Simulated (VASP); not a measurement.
# SrMgF4 (P1) in VASP: single point with r2SCAN

Aim: the single point of SrMgF4 with r2SCAN.

Program: VASP 6.6.1. These are calculated values, not measurements. Logs are shortened: lines on timing, memory, paths and dates and some standing lists are left out, and cuts for length are marked.

### 1 The cell of the first run

The typed cell holds 12 atoms: a = 3.876 Å, b = 7.470 Å, c = 5.558 Å, α = 90.16°, β = 90.39°, γ = 74.48°.

### 2 Single point, r2SCAN

File POSCAR:

```
SrMgF4
1.0
    3.8760838400     -0.0164893200      0.0132562100
    1.9683829100     -7.2059552300      0.0104512100
   -0.0189834200      0.0029748500     -5.5578341500
Sr Mg F
2 2 8
Direct
    0.3293170000      0.3213230000      0.9502500000
    0.7102920000      0.6742530000      0.4650220000
    0.8753170000      0.1878300000      0.3948040000
    0.0936660000      0.8282000000      0.8954640000
    0.8480360000      0.2956430000      0.6846400000
    0.1824360000      0.6778990000      0.1803400000
    0.0659620000      0.9234990000      0.5713820000
    0.9757130000      0.0533080000      0.0684020000
    0.8446460000      0.4018750000      0.2110400000
    0.2121080000      0.5923790000      0.7252130000
    0.4198910000      0.1710020000      0.3709410000
    0.6386850000      0.8265320000      0.8974400000
```

File INCAR.step1:

```
SYSTEM = SrMgF4
ALGO = Normal
EDIFF = 1E-4
ENCUT = 520
GGA = PE
ISMEAR = -1
LASPH = .True.
LCHARG = .False.
LREAL = .False.
LWAVE = .True.
NBANDS = 52
NELM = 100
PREC = Accurate
SIGMA = 0.1
```

File INCAR.step2:

```
SYSTEM = SrMgF4
ALGO = Normal
EDIFF = 1E-7
ENCUT = 520
ISIF = 2
ISMEAR = -1
ISTART = 1
LASPH = .True.
LCHARG = .True.
LELF = .True.
LMIXTAU = .True.
LREAL = .False.
LVHAR = .True.
LWAVE = .False.
METAGGA = R2SCAN
NBANDS = 52
NELM = 100
PREC = Accurate
SIGMA = 0.1
```

File KPOINTS:

```
Automatic mesh
0
Gamma
  5 3 3
  0.5 0 0
```

Potentials or basis: VASP PAW PBE potentials, release 64 (Sr_sv, Mg, F).

The run is started by

```sh
> cat potpaw_PBE.64/Sr_sv/POTCAR potpaw_PBE.64/Mg/POTCAR potpaw_PBE.64/F/POTCAR > POTCAR
> cp INCAR.step1 INCAR
> mpirun -np 1 vasp_std > vasp.out
> cp INCAR.step2 INCAR
> mpirun -np 1 vasp_std > vasp.out
```

OUTCAR:

```text
SYSTEM = SrMgF4
   EDIFF = 1E-7
   ENCUT = 520
   ISIF = 2
   ISMEAR = -1
   ISTART = 1
   LASPH = .True.
   LREAL = .False.
   METAGGA = R2SCAN
   NELM = 100
   PREC = Accurate

 ion  position               nearest neighbor table
   1  0.329  0.321  0.950-  10 2.32   9 2.33   5 2.42   5 2.47  11 2.58   9 2.66   8 2.79   8 2.83
                             6 2.87   3 3.22   3 3.35  11 3.40   4 3.66   3 3.73   3 3.80   4 4.04
   2  0.710  0.674  0.465-  10 2.36   9 2.41   6 2.43   6 2.57  10 2.62  12 2.64   7 2.66   7 2.75
                             5 3.00   4 3.18  12 3.34   4 3.37   3 3.54   4 3.81   4 3.94   1 4.07
   3  0.875  0.188  0.395-   5 1.79  11 1.81   9 1.88   8 2.06  11 2.09   7 2.15   1 3.22   1 3.35
                             2 3.54   1 3.73   1 3.80   2 4.07   2 4.32
   4  0.094  0.828  0.895-  12 1.77   8 1.88   6 1.92   7 1.93  10 1.94  12 2.11   2 3.18   2 3.37
                             1 3.66   2 3.81   2 3.94   1 4.04   1 4.07
   5  0.848  0.296  0.685-   3 1.79   1 2.42   1 2.47   2 3.00
   6  0.182  0.678  0.180-   4 1.92   2 2.43   2 2.57   1 2.87
   7  0.066  0.923  0.571-   4 1.93   3 2.15   2 2.66   2 2.75
   8  0.976  0.053  0.068-   4 1.88   3 2.06   1 2.79   1 2.83
   9  0.845  0.402  0.211-   3 1.88   1 2.33   2 2.41   1 2.66
  10  0.212  0.592  0.725-   4 1.94   1 2.32   2 2.36   2 2.62
  11  0.420  0.171  0.371-   3 1.81   3 2.09   1 2.58   1 3.40
  12  0.639  0.827  0.897-   4 1.77   4 2.11   2 2.64   2 3.34

  LATTYP: Found a triclinic cell.
 ALAT       =     3.8761415815
 B/A-ratio  =     1.9189863068
 C/A-ratio  =     1.4338659332
 COS(alpha) =     0.0007357568
 COS(beta)  =     0.0068377498
 COS(gamma) =     0.2523570109

  Lattice vectors:

 A1 = (   3.8760838400,  -0.0164893200,   0.0132562100)
 A2 = (   1.9077009300,   7.1894659100,   0.0028050000)
 A3 = (   0.0189834200,  -0.0029748500,   5.5578341500)

Analysis of symmetry for initial positions (statically):
=====================================================================
 Subroutine PRICEL returns:
 Original cell was already a primitive cell.

 Routine SETGRP: Setting up the symmetry group for a
 triclinic supercell.

 Subroutine GETGRP returns: Found  1 space group operations
 (whereof  1 operations were pure point group operations)
 out of a pool of  2 trial point group operations.

The static configuration has the point symmetry C_1 .

Analysis of symmetry for dynamics (positions and initial velocities):
=====================================================================
 Subroutine PRICEL returns:
 Original cell was already a primitive cell.

 Routine SETGRP: Setting up the symmetry group for a
 triclinic supercell.

 Subroutine GETGRP returns: Found  1 space group operations
 (whereof  1 operations were pure point group operations)
 out of a pool of  2 trial point group operations.

The dynamic configuration has the point symmetry C_1 .

 Subroutine INISYM returns: Found  1 space group operations
 (whereof  1 operations are pure point group operations),
 and found     1 'primitive' translations

----------------------------------------------------------------------------------------

                                     Primitive cell

  volume of cell :     155.0530

  direct lattice vectors                    reciprocal lattice vectors
     3.876083840 -0.016489320  0.013256210     0.258295392  0.070554894 -0.000844473
     1.968382910 -7.205955230  0.010451210    -0.000590801 -0.138935595 -0.000072348
    -0.018983420  0.002974850 -5.557834150     0.000614960 -0.000092978 -0.179928354

  length of vectors
     3.876141581  7.469968627  5.557867366     0.267759624  0.138936870  0.179929429

  position of ions in fractional coordinates (direct lattice)
     0.329317000  0.321323000  0.950250000
     0.710292000  0.674253000  0.465022000
     0.875317000  0.187830000  0.394804000
     0.093666000  0.828200000  0.895464000
     0.848036000  0.295643000  0.684640000
     0.182436000  0.677899000  0.180340000
     0.065962000  0.923499000  0.571382000
     0.975713000  0.053308000  0.068402000
     0.844646000  0.401875000  0.211040000
     0.212108000  0.592379000  0.725213000
     0.419891000  0.171002000  0.370941000
     0.638685000  0.826532000  0.897440000

  ion indices of the primitive-cell ions
   primitive index   ion index
                 1           1
                 2           2
                 3           3
                 4           4
                 5           5
                 6           6
                 7           7
                 8           8
                 9           9
                10          10
                11          11
                12          12

----------------------------------------------------------------------------------------

 KPOINTS: Automatic mesh

Automatic generation of k-mesh.
 Grid dimensions read from file:
 generate k-points for:    5    3    3

 Generating k-lattice:

  Cartesian coordinates                     Fractional coordinates (reciprocal lattice)
     0.051659078  0.014110979 -0.000168895     0.200000000  0.000000000  0.000000000
    -0.000196934 -0.046311865 -0.000024116    -0.000000000  0.333333333  0.000000000
     0.000204987 -0.000030993 -0.059976118    -0.000000000  0.000000000  0.333333333

  Length of vectors
     0.053551925  0.046312290  0.059976476

  Shift w.r.t. Gamma in fractional coordinates (k-lattice)
     0.500000000  0.000000000  0.000000000

 Subroutine IBZKPT returns following result:
 ===========================================

 Found     23 irreducible k-points:

 Following reciprocal coordinates:
            Coordinates               Weight
  0.100000 -0.000000  0.000000      2.000000
  0.300000  0.000000  0.000000      2.000000
  0.500000 -0.000000  0.000000      1.000000
  0.100000  0.333333 -0.000000      2.000000
  0.300000  0.333333 -0.000000      2.000000
  0.500000  0.333333  0.000000      2.000000
[... 15 lines left out ...]
 -0.300000 -0.333333  0.333333      2.000000
 -0.100000 -0.333333  0.333333      2.000000
   k-points           NKPTS =     23   k-points in BZ     NKDIM =     23   number of bands    NBANDS=     52
   number of dos      NEDOS =    301   number of ions     NIONS =     12
   total plane-waves  NPLWV =  70560
   dimension x,y,z NGX =    30 NGY =   56 NGZ =   42
   dimension x,y,z NGXF=    60 NGYF=  112 NGZF=   84
   ions per type =               2   2   8
   NGX,Y,Z   is equivalent  to a cutoff of  12.87, 12.46, 12.56 a.u.
   NGXF,Y,Z  is equivalent  to a cutoff of  25.73, 24.93, 25.13 a.u.
 SYSTEM =  SrMgF4
   PREC   = accura    normal or accurate (medium, high low for compatibility)
   ISTART =      1    job   : 0-new  1-cont  2-samecut
   ICHARG =      0    charge: 1-file 2-atom 10-const
   ISPIN  =      1    spin polarized calculation?
   LNONCOLLINEAR =      F non collinear calculations
   LSORBIT =      F    spin-orbit coupling
   LASPH  =      T    aspherical Exc in radial PAW
   ENCUT  =  520.0 eV  38.22 Ry    6.18 a.u.   7.21 13.89 10.33*2*pi/ulx,y,z
   NELM   =    100;   NELMIN=  2; NELMDL=  0     # of ELM steps
   EDIFF  = 0.1E-06   stopping-criterion for ELM
   LREAL  =      F    real-space projection
   EDIFFG = 0.1E-05   stopping-criterion for IOM
   NSW    =      0    number of steps for IOM
   IBRION =     -1    ionic relax: 0-MD 1-quasi-New 2-CG
   NFREE  =      0    steps in history (QN), initial steepest desc. (CG)
   ISIF   =      2    stress and relaxation
   ISYM   =      2    0-nonsym 1-usesym 2-fastsym
   POTIM  = 0.5000    time-step for ionic-motion
   TEBEG  =    0.0;   TEEND  =   0.0 temperature during run
   PSTRESS=    0.0 pullay stress
   NELECT =      80.0000    total number of electrons
   NUPDOWN=      -1.0000    fix difference up-down
   EMIN   =  10.00;   EMAX   =-10.00  energy-range for DOS
   EFERMI =   0.00;   METHOD = LEGACY
   ISMEAR =    -1;   SIGMA  =   0.10  broadening in eV -4-tet -1-fermi 0-gaus
   EFERMI_NEDOS =   21; number of points for ismear=-14 and -15
   IALGO  =     38    algorithm
   IMIX   =      4    mixing-type and parameters
     AMIX     =   0.40;   BMIX     =  1.00
     AMIX_MAG =   1.60;   BMIX_MAG =  1.00
  volume/ion in A,a.u.               =      12.92        87.20
  Fermi-wavevector in a.u.,A,eV,Ry     =   1.313040  2.481287 23.457468  1.724075
  Thomas-Fermi vector in A             =   2.443391
   LORBIT       =      0    0 simple, 1 ext, 2 COOP (PROOUT), +10 PAW based schemes
   METAGGA = R2SCAN    functional components
   LHFCALC =     F    Hartree Fock is set to
   AEXX    =    0.0000 exact exchange contribution
   IVDW    =     0    specifies the selected vdW correction
   LEPSILON=     F    determine dielectric tensor
   LRPA    =     F    only Hartree local field effects (RPA)
 non-spin polarized calculation
  energy-cutoff  :      520.00
  volume of cell :      155.05
 maximum number of plane-waves:      4184
 NGX is ok and might be reduce to    30
   NGX = 15   NGY = 27   NGZ = 21

 number of electron      79.9999997 magnetization

 Free energy of the ion-electron system (eV)
  ---------------------------------------------------
  ext. energy  EPLUGINS =         0.00000000
  ---------------------------------------------------
  free energy    TOTEN  =      -110.53771330 eV

  energy without entropy =     -110.53771330  energy(sigma->0) =     -110.53771330

 E-fermi :   0.8745     XC(G=0): -10.1808

 val. band max:       -1.5336039506   @ k =   0.5000   0.3333   0.0000
 cond. band min:       6.2235895082   @ k =   0.1000  -0.0000   0.0000
 fundamental gap:      7.7571934588
 Fermi energy:         0.8745033167

 k-point     1 :       0.1000   -0.0000    0.0000
  band No.  band energies     occupation
      1     -33.3377      2.00000
      2     -33.2824      2.00000
      3     -23.5611      2.00000
      4     -23.4855      2.00000
      5     -23.1900      2.00000
      6     -22.7644      2.00000
[... 44 lines left out ...]
     51      10.9629      0.00000
     52      11.2418      0.00000
[... 1208 lines left out ...]
     51      10.7269      0.00000
     52      11.1258      0.00000

------------------------ aborting loop because EDIFF is reached ----------------------------------------

  FORCE on cell =-STRESS in cart. coord.  units (eV):
  Direction    XX          YY          ZZ          XY          YZ          ZX
  --------------------------------------------------------------------------------------
  -------------------------------------------------------------------------------------
  Total        7.8415832      3.7206514      6.6116000      0.3300147      0.5999347     -0.7099353
  in kB       81.0278270     38.4458455     68.3182932      3.4100735      6.1991821     -7.3358289
  external PRESSURE =      62.5973219 kB  Pullay stress =       0.0000000 kB

 VOLUME and BASIS-vectors are now :
 -----------------------------------------------------------------------------
  energy-cutoff  :      520.00
  volume of cell :      155.05
      direct lattice vectors                 reciprocal lattice vectors
     3.876083840 -0.016489320  0.013256210     0.258295392  0.070554894 -0.000844473
     1.968382910 -7.205955230  0.010451210    -0.000590801 -0.138935595 -0.000072348
    -0.018983420  0.002974850 -5.557834150     0.000614960 -0.000092978 -0.179928354

 POSITION                                       TOTAL-FORCE (eV/Angst)
 -----------------------------------------------------------------------------------
      1.89091     -2.31804     -5.27361         0.587775      1.089544     -0.183903
      4.07151     -4.86897     -2.56805        -0.772741     -1.036741      0.590519
      3.75503     -1.36675     -2.18069         1.857973      2.857357      0.726661
      1.97627     -5.96685     -4.96694         2.359310     -0.493476     -0.677395
      3.85600     -2.14234     -3.79078         0.066373     -1.280188     -1.162353
      2.03808     -4.88738     -0.99280         0.388057      0.601552     -0.613662
      2.06263     -6.65408     -3.16512        -0.039192     -0.370415      0.587179
      3.88558     -0.40002     -0.36668         0.138106     -1.172559     -0.411630
      4.06096     -2.90919     -1.15753        -0.919826     -0.601096      0.162917
      1.97441     -4.27000     -4.02161         0.583184      0.349460      0.615570
      1.95709     -1.23805     -2.05428        -1.293778     -0.218082     -0.072272
      4.08549     -5.96381     -4.97072        -2.955241      0.274645      0.438371
 -----------------------------------------------------------------------------------
    total drift:                                0.000578      0.002569     -0.000755

  FREE ENERGIE OF THE ION-ELECTRON SYSTEM (eV)
  ---------------------------------------------------
  free  energy   TOTEN  =      -110.5377132964 eV

  energy  without entropy=     -110.5377132963  energy(sigma->0) =     -110.53771330
```

It used 1300 s of CPU time on 1 thread of AMD EPYC 7R13 Processor (Zen 3), with other jobs on the host.

Results:

* Free energy: -110.5377 eV
* Pressure: 6.3 GPa
* Largest force: 3.485 eV/Å
* Band gap on the k mesh: 7.76 eV, indirect (least direct gap 8.00 eV)

Forces on the atoms (eV/Å):
```
Sr   0.588  1.090 -0.184
Sr  -0.773 -1.037  0.591
Mg   1.858  2.857  0.727
Mg   2.359 -0.493 -0.677
F    0.066 -1.280 -1.162
F    0.388  0.602 -0.614
F   -0.039 -0.370  0.587
F    0.138 -1.173 -0.412
F   -0.920 -0.601  0.163
F    0.583  0.349  0.616
F   -1.294 -0.218 -0.072
F   -2.955  0.275  0.438
```

Caveat: the PAW data sets were made with another functional, which shifts forces and pressure a little.
